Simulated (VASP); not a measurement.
Here is the system:

```
TlCl
1.0
    3.83647     0.00000     0.00000
    0.00000     3.83647     0.00000
    0.00000     0.00000     3.83647
Tl Cl
1 1
Direct
  0.00000   0.00000   0.00000
  0.50000   0.50000   0.50000
```

These are r2SCAN meta-GGA, VASP's PBE PAW potentials (set 64) (plane waves; VASP) values and carry that method's errors. Numerical set-up: 520 eV cut-off, 8×8×8 Γ-centred mesh, tetrahedra with Blöchl corrections, potentials Tl_d Cl.

Unless said otherwise, spin-orbit coupling is left out, though it shifts the bands of the heavy elements here.

**Question.** Tabulate the total density of states (states/eV per cell) against energy (eV; zero at the valence-band maximum or, without a gap, the Fermi level).

**Answer.** 
```
E (eV)  DOS (states/eV)
------  ---------------
-9.94              13.7
-9.70              0.00
-9.58              0.00
-9.34              0.00
-9.10              0.00
-8.98              0.00
-8.74              0.00
-8.50              0.00
-8.38              0.00
-8.14              0.00
-7.90              0.00
-7.66              0.00
-7.54              0.00
-7.30              0.00
-7.06              0.00
-6.94              0.00
-6.70              0.00
-6.46              0.00
-6.34              0.00
-6.10              0.00
-5.86              0.00
-5.74              0.00
-5.50              0.00
-5.26              0.67
-5.14              0.93
-4.90              2.59
-4.66              1.39
-4.54              1.04
-4.30              0.80
-4.06              0.63
-3.82              0.47
-3.70              0.40
-3.46              0.30
-3.22              0.19
-3.10              0.16
-2.86              0.67
-2.62              1.28
-2.50              1.82
-2.26              3.04
-2.02              2.09
-1.90              2.94
-1.66              3.29
-1.42              4.43
-1.30              4.25
-1.06              1.36
-0.82              1.44
-0.70              1.86
-0.46              1.62
-0.22              0.17
-0.10              0.04
0.14               0.00
0.38               0.00
0.62               0.00
0.74               0.00
0.98               0.00
1.22               0.00
1.34               0.00
1.58               0.00
1.82               0.00
1.94               0.00
2.18               0.00
2.42               0.00
2.54               0.00
2.78               0.03
3.02               0.11
3.14               0.20
3.38               0.55
3.62               0.70
3.74               0.85
3.98               1.26
4.22               2.14
4.46               1.98
4.58               1.73
4.82               1.33
5.06               1.05
5.18               1.04
5.42               1.19
5.66               1.09
5.78               1.06
6.02               0.99
```
Within 2 eV below the valence-band maximum the largest weight inside VASP's projection spheres is Cl p.

The compound is TlCl in the CsCl type structure. It was relaxed first.
